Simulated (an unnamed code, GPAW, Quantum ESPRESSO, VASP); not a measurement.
Code comparison for Cu3Sn (Pmmn, 8 atoms in the cell)

Self-consistent single point, at a second geometry (lattice scaled by 0.98). First geometry:

```xyz
8
Lattice="4.3237 0.0000 0.0000 0.0000 5.4325 0.0000 0.0000 0.0000 4.7646" Properties=species:S:1:pos:R:3 pbc="T T T"
Cu     2.1618     0.0000     1.4341
Cu     0.0000     2.7163     3.3304
Cu     0.0000     4.0772     0.7424
Cu     0.0000     1.3553     0.7424
Cu     2.1618     4.0716     4.0222
Cu     2.1618     1.3610     4.0222
Sn     2.1618     2.7163     1.6256
Sn     0.0000     0.0000     3.1390
```

Shared settings, as the unnamed code writes them: kpoints.mp_grid.grid = 4 3 4; scf.occupations.method = fermi_dirac; scf.occupations.width = 0.1 eV. Potentials and cutoffs stand in the table.

```
code                                                              model  ΔF from the first geometry (meV/atom)  pressure (GPa)  largest force (eV/Å)   cutoff
----------------  -----------------------------------------------------  -------------------------------------  --------------  --------------------  -------
VASP                         PBEsol, VASP's PBE PAW potentials (set 64)                                   14.9            6.00                 0.082   300 eV
Quantum ESPRESSO           PBEsol, PSlibrary PAW (PBE) pseudopotentials                                   13.8            6.17                 0.077    55 Ry
unnamed                                 PBEsol, PAW files made with PBE                                   11.9            6.84                 0.078  default
GPAW              PBEsol, GPAW PAW datasets PBEsol (made by gpaw-setup)                                   17.0            7.33                 0.122   800 eV
```

For VASP (by 1.7 GPa), Quantum ESPRESSO (by 1.1 GPa) and GPAW (by 0.6 GPa) the energy change implies a higher mean pressure, against the two pressures, than for the unnamed code. For VASP and Quantum ESPRESSO this is a likely sign of finite-basis (Pulay) stress. At GPAW's cutoff of 800 eV that is a less likely cause; its real-space grid may play a part, which was not tested.

Size of the force on each atom (eV/Å): Sizes of forces hide their directions.

```json
[
 {"code": "VASP", "Cu1": "0.079", "Cu2": "0.079", "Cu3": "0.082", "Cu4": "0.082", "Cu5": "0.082", "Cu6": "0.082", "Sn7": "0.041", "Sn8": "0.041"},
 {"code": "Quantum ESPRESSO", "Cu1": "0.064", "Cu2": "0.064", "Cu3": "0.077", "Cu4": "0.077", "Cu5": "0.077", "Cu6": "0.077", "Sn7": "0.047", "Sn8": "0.047"},
 {"code": "unnamed code", "Cu1": "0.070", "Cu2": "0.070", "Cu3": "0.078", "Cu4": "0.078", "Cu5": "0.078", "Cu6": "0.078", "Sn7": "0.047", "Sn8": "0.047"},
 {"code": "GPAW", "Cu1": "0.122", "Cu2": "0.122", "Cu3": "0.095", "Cu4": "0.095", "Cu5": "0.095", "Cu6": "0.095", "Sn7": "0.038", "Sn8": "0.038"}
]
```

On the unnamed code's run: spin polarisation is off.

The spread over the programs that give each value: ΔF from the first geometry within 5.1 meV/atom; pressure within 1.33 GPa; largest force within 0.045 eV/Å.

The unnamed code's pressure is given at a fixed set of plane waves, as the other plane-wave codes print theirs; with its correction for the finite basis it is 6.93 GPa.

The shared mesh is coarse (it stands for a supercell whose shortest vector is 16 Å), so the values are not converged in it.

VASP's run is marked for a possible Pulay error in its stress at this cutoff; no cutoff test was made.

The starting cell comes from a database of computed structures (which also holds hypothetical and non-ambient phases and stackings), without a prior relaxation at this level. For this run, on top of that: lattice scaled by 0.98.

Left out of this page: CP2K, Elk and FLEUR (not drawn, or without a comparable value).

Keys are those of the unnamed code.
